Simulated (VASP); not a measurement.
A convergence study with VASP on CoAl (CsCl type): a few settings are varied, all else stays as given below, so the limit is that of these other settings. The cell's lengths are 1 % over those of the tabulated start and one atom is moved, so it is off equilibrium.

```xyz
2
Lattice="2.8886 0.0000 0.0000 0.0000 2.8886 0.0000 0.0000 0.0000 2.8886" Properties=species:S:1:pos:R:3 pbc="T T T"
Al     1.4443     1.4443     1.4443
Co     0.0606     0.0000     0.0000
```

The numbers are results of PBE GGA, VASP's PBE PAW potentials (set 64) (plane waves; VASP), not measurements. The last row used: 550 eV cut-off, 10×10×10 Γ-centred mesh, first-order Methfessel-Paxton smearing of 0.10 eV, potentials Al Co.

```json
[
 {"setting": "ALGO = Normal, EDIFF = 1E-2", "E (eV/atom)": "-5.9798", "pressure (GPa)": "-6.71", "largest force (eV/Å)": "0.382", "electronic steps": "10"},
 {"setting": "ALGO = Normal, EDIFF = 1E-3", "E (eV/atom)": "-5.9799", "pressure (GPa)": "-5.99", "largest force (eV/Å)": "0.384", "electronic steps": "10"},
 {"setting": "ALGO = Normal, EDIFF = 1E-4", "E (eV/atom)": "-5.9799", "pressure (GPa)": "-6.06", "largest force (eV/Å)": "0.382", "electronic steps": "11"},
 {"setting": "ALGO = Normal, EDIFF = 1E-5", "E (eV/atom)": "-5.9799", "pressure (GPa)": "-6.15", "largest force (eV/Å)": "0.381", "electronic steps": "12"},
 {"setting": "ALGO = Normal, EDIFF = 1E-6", "E (eV/atom)": "-5.9799", "pressure (GPa)": "-6.23", "largest force (eV/Å)": "0.381", "electronic steps": "13"},
 {"setting": "ALGO = Normal, EDIFF = 1E-7", "E (eV/atom)": "-5.9799", "pressure (GPa)": "-6.24", "largest force (eV/Å)": "0.381", "electronic steps": "14"},
 {"setting": "ALGO = Normal, EDIFF = 1E-8", "E (eV/atom)": "-5.9799", "pressure (GPa)": "-6.25", "largest force (eV/Å)": "0.381", "electronic steps": "15"},
 {"setting": "ALGO = Normal, EDIFF = 1E-9", "E (eV/atom)": "-5.9799", "pressure (GPa)": "-6.25", "largest force (eV/Å)": "0.381", "electronic steps": "17"},
 {"setting": "ALGO = Fast, EDIFF = 1E-2", "E (eV/atom)": "-5.9821", "pressure (GPa)": "-37.65", "largest force (eV/Å)": "0.390", "electronic steps": "9"},
 {"setting": "ALGO = Fast, EDIFF = 1E-3", "E (eV/atom)": "-5.9798", "pressure (GPa)": "-4.34", "largest force (eV/Å)": "0.382", "electronic steps": "11"},
 {"setting": "ALGO = Fast, EDIFF = 1E-4", "E (eV/atom)": "-5.9798", "pressure (GPa)": "-6.63", "largest force (eV/Å)": "0.383", "electronic steps": "12"},
 {"setting": "ALGO = Fast, EDIFF = 1E-5", "E (eV/atom)": "-5.9799", "pressure (GPa)": "-7.19", "largest force (eV/Å)": "0.382", "electronic steps": "13"},
 {"setting": "ALGO = Fast, EDIFF = 1E-6", "E (eV/atom)": "-5.9799", "pressure (GPa)": "-5.93", "largest force (eV/Å)": "0.381", "electronic steps": "16"},
 {"setting": "ALGO = Fast, EDIFF = 1E-7", "E (eV/atom)": "-5.9799", "pressure (GPa)": "-5.95", "largest force (eV/Å)": "0.381", "electronic steps": "17"},
 {"setting": "ALGO = Fast, EDIFF = 1E-8", "E (eV/atom)": "-5.9799", "pressure (GPa)": "-6.25", "largest force (eV/Å)": "0.381", "electronic steps": "20"},
 {"setting": "ALGO = Fast, EDIFF = 1E-9", "E (eV/atom)": "-5.9799", "pressure (GPa)": "-6.25", "largest force (eV/Å)": "0.381", "electronic steps": "25"},
 {"setting": "ALGO = All, EDIFF = 1E-2", "E (eV/atom)": "-5.9792", "pressure (GPa)": "-4.64", "largest force (eV/Å)": "0.391", "electronic steps": "11"},
 {"setting": "ALGO = All, EDIFF = 1E-3", "E (eV/atom)": "-5.9798", "pressure (GPa)": "-5.89", "largest force (eV/Å)": "0.382", "electronic steps": "13"},
 {"setting": "ALGO = All, EDIFF = 1E-4", "E (eV/atom)": "-5.9798", "pressure (GPa)": "-6.56", "largest force (eV/Å)": "0.382", "electronic steps": "14"},
 {"setting": "ALGO = All, EDIFF = 1E-5", "E (eV/atom)": "-5.9799", "pressure (GPa)": "-6.19", "largest force (eV/Å)": "0.381", "electronic steps": "17"},
 {"setting": "ALGO = All, EDIFF = 1E-6", "E (eV/atom)": "-5.9799", "pressure (GPa)": "-6.24", "largest force (eV/Å)": "0.381", "electronic steps": "19"},
 {"setting": "ALGO = All, EDIFF = 1E-7", "E (eV/atom)": "-5.9799", "pressure (GPa)": "-6.25", "largest force (eV/Å)": "0.381", "electronic steps": "22"},
 {"setting": "ALGO = All, EDIFF = 1E-8", "E (eV/atom)": "-5.9799", "pressure (GPa)": "-6.25", "largest force (eV/Å)": "0.381", "electronic steps": "24"},
 {"setting": "ALGO = All, EDIFF = 1E-9", "E (eV/atom)": "-5.9799", "pressure (GPa)": "-6.25", "largest force (eV/Å)": "0.381", "electronic steps": "28"}
]
```

Left out are rungs that failed or repeat a setting and relaxations that didn't move; long series are thinned to 24 rows.

The compound is CoAl in the CsCl type structure. The cell was not relaxed at this level, it is distorted from the ideal structure. The run is not spin-polarised, so no magnetic state was tried.
